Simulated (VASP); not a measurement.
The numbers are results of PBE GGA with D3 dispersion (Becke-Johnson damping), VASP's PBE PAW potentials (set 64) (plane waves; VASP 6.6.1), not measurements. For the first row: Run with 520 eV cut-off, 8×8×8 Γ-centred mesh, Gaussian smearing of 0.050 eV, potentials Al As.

```csv
system,energy (eV/atom)
AlAs (zinc blende),-5.0040
Al atom,-0.3123
As atom,-1.7015
```

Atoms are spin-polarised in a large box without symmetry, with the spin fixed by Hund's rule, and may not be in the lowest state of each functional; no zero-point energy is added.

What is the cohesive energy per atom of AlAs?

The references average (1×(-0.3123) + 1×(-1.7015))/2 = -1.0069 eV, so the cohesive energy is -1.0069 − (-5.0040) = 3.997 eV/atom.
